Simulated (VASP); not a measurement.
OSZICAR of a VASP run on AlRu:

OSZICAR:
```
       N       E                     dE             d eps       ncg     rms          rms(c)
DAV:   1     0.419888598408E+03    0.41989E+03   -0.30490E+04  2144   0.109E+03
DAV:   2    -0.394444325464E+02   -0.45933E+03   -0.44349E+03  1872   0.355E+02
DAV:   3    -0.600125483887E+02   -0.20568E+02   -0.20118E+02  2128   0.660E+01
DAV:   4    -0.604606172594E+02   -0.44807E+00   -0.44683E+00  1944   0.894E+00
DAV:   5    -0.604764667948E+02   -0.15850E-01   -0.15847E-01  2384   0.151E+00    0.235E+01
DAV:   6    -0.349666739202E+03   -0.28919E+03   -0.27800E+03  3008   0.147E+02    0.988E+02
DAV:   7    -0.348827124547E+03    0.83961E+00   -0.21276E+02  1960   0.584E+01    0.996E+02
DAV:   8    -0.316718839438E+03    0.32108E+02   -0.86340E+00  2216   0.107E+01    0.995E+02
DAV:   9    -0.243351895303E+03    0.73367E+02   -0.42018E+01  2024   0.125E+01    0.988E+02
DAV:  10    -0.185658527945E+03    0.57693E+02   -0.37033E+01  2048   0.111E+01    0.983E+02
DAV:  11    -0.179695066981E+03    0.59635E+01   -0.64520E+00  1920   0.107E+01    0.980E+02
DAV:  12    -0.181520947535E+03   -0.18259E+01   -0.45585E-01  2016   0.232E+00    0.981E+02
DAV:  13    -0.206048094218E+03   -0.24527E+02   -0.72631E+00  2000   0.785E+00    0.986E+02
DAV:  14    -0.281567583079E+03   -0.75519E+02   -0.29337E+01  2016   0.226E+01    0.101E+03
DAV:  15    -0.858050224430E+02    0.19576E+03   -0.36750E+02  2368   0.532E+01    0.765E+01
DAV:  16    -0.130310716053E+03   -0.44506E+02   -0.18113E+03  2776   0.949E+01    0.146E+02
DAV:  17    -0.139120324105E+03   -0.88096E+01   -0.24022E+02  2016   0.561E+01    0.146E+02
DAV:  18    -0.141027672706E+03   -0.19073E+01   -0.80314E+00  2176   0.939E+00    0.208E+02
DAV:  19    -0.119522041053E+03    0.21506E+02   -0.17978E+01  2168   0.877E+00    0.104E+02
DAV:  20    -0.352361511818E+03   -0.23284E+03   -0.42554E+02  2312   0.529E+01    0.103E+03
DAV:  21    -0.392208910377E+03   -0.39847E+02   -0.49080E+01  2080   0.178E+01    0.104E+03
DAV:  22    -0.393510447621E+03   -0.13015E+01   -0.14857E+00  2296   0.373E+00    0.104E+03
DAV:  23    -0.372837530165E+03    0.20673E+02   -0.56722E-01  2096   0.380E+00    0.104E+03
DAV:  24    -0.165302112662E+03    0.20754E+03   -0.22183E+02  2256   0.246E+01    0.104E+03
DAV:  25    -0.161336150563E+03    0.39660E+01   -0.17796E+01  1944   0.946E+00    0.104E+03
DAV:  26    -0.146006412535E+03    0.15330E+02   -0.32098E+00  2008   0.719E+00    0.104E+03
DAV:  27    -0.155172566768E+03   -0.91662E+01   -0.48311E-01  1976   0.246E+00    0.104E+03
DAV:  28    -0.127971260366E+03    0.27201E+02   -0.87818E+00  2120   0.625E+00    0.303E+02
DAV:  29    -0.101452163640E+03    0.26519E+02   -0.57543E+01  2184   0.209E+01    0.370E+02
DAV:  30    -0.103967474797E+03   -0.25153E+01   -0.69662E+00  1984   0.957E+00    0.348E+02
DAV:  31    -0.100872985585E+03    0.30945E+01   -0.87077E-01  2048   0.237E+00    0.347E+02
DAV:  32    -0.104433981288E+03   -0.35610E+01   -0.15994E+00  2096   0.314E+00    0.343E+02
DAV:  33    -0.109198607261E+03   -0.47646E+01   -0.81659E-01  2160   0.212E+00    0.345E+02
DAV:  34    -0.718867789799E+02    0.37312E+02   -0.27231E+02  2600   0.264E+01    0.256E+02
DAV:  35    -0.694465093321E+02    0.24403E+01   -0.67910E+01  2168   0.367E+01    0.170E+02
DAV:  36    -0.562515121612E+02    0.13195E+02   -0.27871E+01  2104   0.165E+01    0.945E+01
DAV:  37    -0.551305589487E+02    0.11210E+01   -0.53783E+00  2032   0.776E+00    0.509E+01
DAV:  38    -0.564506728485E+02   -0.13201E+01   -0.13310E+01  2128   0.128E+01    0.313E+01
DAV:  39    -0.547124715611E+02    0.17382E+01   -0.59178E+00  2032   0.660E+00    0.245E+01
DAV:  40    -0.558065698126E+02   -0.10941E+01   -0.26653E+00  2128   0.483E+00    0.274E+01
DAV:  41    -0.552644474891E+02    0.54212E+00   -0.12185E+00  2024   0.551E+00    0.326E+01
DAV:  42    -0.545836100444E+02    0.68084E+00   -0.12057E+00  2040   0.431E+00    0.258E+01
DAV:  43    -0.542913048781E+02    0.29231E+00   -0.98820E-01  2064   0.416E+00    0.198E+01
DAV:  44    -0.542310154645E+02    0.60289E-01   -0.40831E-01  2128   0.279E+00    0.208E+01
DAV:  45    -0.540489114859E+02    0.18210E+00   -0.60549E-01  2176   0.274E+00    0.160E+01
DAV:  46    -0.540632057806E+02   -0.14294E-01   -0.43702E-01  2160   0.253E+00    0.139E+01
DAV:  47    -0.540540564056E+02    0.91494E-02   -0.15225E-02  1920   0.633E-01    0.132E+01
DAV:  48    -0.540849440740E+02   -0.30888E-01   -0.52484E-02  2064   0.780E-01    0.106E+01
DAV:  49    -0.542425575621E+02   -0.15761E+00   -0.30206E-01  2040   0.190E+00    0.688E+00
DAV:  50    -0.542710777144E+02   -0.28520E-01   -0.18081E-02  2072   0.558E-01    0.676E+00
DAV:  51    -0.540792082081E+02    0.19187E+00   -0.82916E-01  2224   0.313E+00    0.439E+00
DAV:  52    -0.540898073888E+02   -0.10599E-01   -0.60618E-02  2088   0.115E+00    0.452E+00
DAV:  53    -0.540400763199E+02    0.49731E-01   -0.16524E-01  2080   0.215E+00    0.334E+00
DAV:  54    -0.540459852571E+02   -0.59089E-02   -0.37880E-02  2072   0.107E+00    0.335E+00
DAV:  55    -0.540739642183E+02   -0.27979E-01   -0.37151E-02  2080   0.728E-01    0.349E+00
DAV:  56    -0.540341957211E+02    0.39768E-01   -0.81495E-01  2056   0.297E+00    0.312E+00
DAV:  57    -0.541682373041E+02   -0.13404E+00   -0.59551E-01  2088   0.280E+00    0.446E+00
DAV:  58    -0.542156968141E+02   -0.47460E-01   -0.36851E-02  2072   0.979E-01    0.463E+00
DAV:  59    -0.541179680057E+02    0.97729E-01   -0.10120E-01  1984   0.130E+00    0.349E+00
DAV:  60    -0.540713978226E+02    0.46570E-01   -0.77352E-02  1984   0.115E+00    0.253E+00
DAV:  61    -0.540639086298E+02    0.74892E-02   -0.77238E-01  2152   0.309E+00    0.381E+00
DAV:  62    -0.540589019318E+02    0.50067E-02   -0.10649E-02  1856   0.556E-01    0.375E+00
DAV:  63    -0.540583034365E+02    0.59850E-03   -0.19713E-04  2400   0.572E-02    0.375E+00
DAV:  64    -0.540577958342E+02    0.50760E-03   -0.25061E-03  2016   0.168E-01    0.379E+00
DAV:  65    -0.540573595171E+02    0.43632E-03   -0.69438E-03  2056   0.297E-01    0.383E+00
DAV:  66    -0.541825878755E+02   -0.12523E+00   -0.22734E-01  1872   0.179E+00    0.521E+00
DAV:  67    -0.541889794029E+02   -0.63915E-02   -0.72627E-03  1984   0.435E-01    0.527E+00
DAV:  68    -0.541467670757E+02    0.42212E-01   -0.68953E-02  2120   0.821E-01    0.483E+00
DAV:  69    -0.541199139653E+02    0.26853E-01   -0.91754E-02  2168   0.100E+00    0.426E+00
DAV:  70    -0.541224983013E+02   -0.25843E-02   -0.33570E-02  1984   0.598E-01    0.450E+00
DAV:  71    -0.540384761689E+02    0.84022E-01   -0.52604E-01  2040   0.286E+00    0.243E+00
DAV:  72    -0.541526598728E+02   -0.11418E+00   -0.25632E-01  2104   0.196E+00    0.394E+00
DAV:  73    -0.541591276678E+02   -0.64678E-02   -0.11241E-02  1976   0.474E-01    0.419E+00
DAV:  74    -0.542156669752E+02   -0.56539E-01   -0.41735E-02  2256   0.701E-01    0.488E+00
DAV:  75    -0.541526481534E+02    0.63019E-01   -0.50770E-02  2008   0.751E-01    0.458E+00
DAV:  76    -0.540812021678E+02    0.71446E-01   -0.65927E-02  2160   0.897E-01    0.341E+00
DAV:  77    -0.541140578205E+02   -0.32856E-01   -0.15576E-02  2064   0.453E-01    0.381E+00
DAV:  78    -0.541450618246E+02   -0.31004E-01   -0.12279E-02  2240   0.375E-01    0.412E+00
DAV:  79    -0.540885774983E+02    0.56484E-01   -0.72922E-02  2256   0.895E-01    0.330E+00
DAV:  80    -0.540699789653E+02    0.18599E-01   -0.22176E-02  2200   0.567E-01    0.300E+00
DAV:  81    -0.540127137323E+02    0.57265E-01   -0.13530E-01  2192   0.125E+00    0.173E+00
DAV:  82    -0.540044043677E+02    0.83094E-02   -0.51767E-02  2112   0.892E-01    0.178E+00
DAV:  83    -0.540223524668E+02   -0.17948E-01   -0.12359E-01  2088   0.137E+00    0.324E+00
DAV:  84    -0.540427435704E+02   -0.20391E-01   -0.23536E-02  2032   0.704E-01    0.424E+00
DAV:  85    -0.541085239626E+02   -0.65780E-01   -0.66522E-02  2312   0.127E+00    0.566E+00
DAV:  86    -0.540957607879E+02    0.12763E-01   -0.98221E-03  1880   0.414E-01    0.585E+00
DAV:  87    -0.541726893107E+02   -0.76929E-01   -0.54859E-02  2184   0.118E+00    0.642E+00
DAV:  88    -0.541809788112E+02   -0.82895E-02   -0.10195E-02  1920   0.449E-01    0.639E+00
DAV:  89    -0.542176002334E+02   -0.36621E-01   -0.84525E-03  2272   0.308E-01    0.641E+00
DAV:  90    -0.541753939954E+02    0.42206E-01   -0.18892E-02  2024   0.485E-01    0.567E+00
DAV:  91    -0.541069194770E+02    0.68475E-01   -0.49001E-02  2064   0.880E-01    0.404E+00
DAV:  92    -0.540536186351E+02    0.53301E-01   -0.33122E-02  2064   0.821E-01    0.296E+00
DAV:  93    -0.540121716090E+02    0.41447E-01   -0.43786E-02  2048   0.947E-01    0.186E+00
DAV:  94    -0.539946234770E+02    0.17548E-01   -0.18728E-02  2152   0.698E-01    0.118E+00
DAV:  95    -0.539865436389E+02    0.80798E-02   -0.99050E-03  2144   0.511E-01    0.670E-01
DAV:  96    -0.539836134535E+02    0.29302E-02   -0.55570E-03  2288   0.419E-01    0.266E-01
DAV:  97    -0.539831859025E+02    0.42755E-03   -0.12633E-03  2136   0.148E-01    0.147E-01
DAV:  98    -0.539831727291E+02    0.13173E-04   -0.44622E-05  2024   0.286E-02    0.144E-01
DAV:  99    -0.539832890361E+02   -0.11631E-03   -0.90683E-05  1960   0.470E-02    0.197E-01
DAV: 100    -0.539833530269E+02   -0.63991E-04   -0.46567E-05  1864   0.275E-02
   1 F= -.53983353E+02 E0= -.53984151E+02  d E =0.239298E-02
```

**Question.** Which electronic solver shows in the log?

**Answer.** It is blocked Davidson (ALGO = Normal, or the opening steps of other solvers). The INCAR had ALGO = Normal.

**Question.** Can the final energy be trusted as converged?

**Answer.** Convergence was not reached. It stopped with EDIFF = 1E-6, NELM = 100 (PBE GGA, plane waves, VASP's PBE PAW potentials (set 64)).  The vacuum is only 4 Å thick, and a dipole correction along the sheet's normal was on.

The cell is a sheet with vacuum, built from a generated structure.
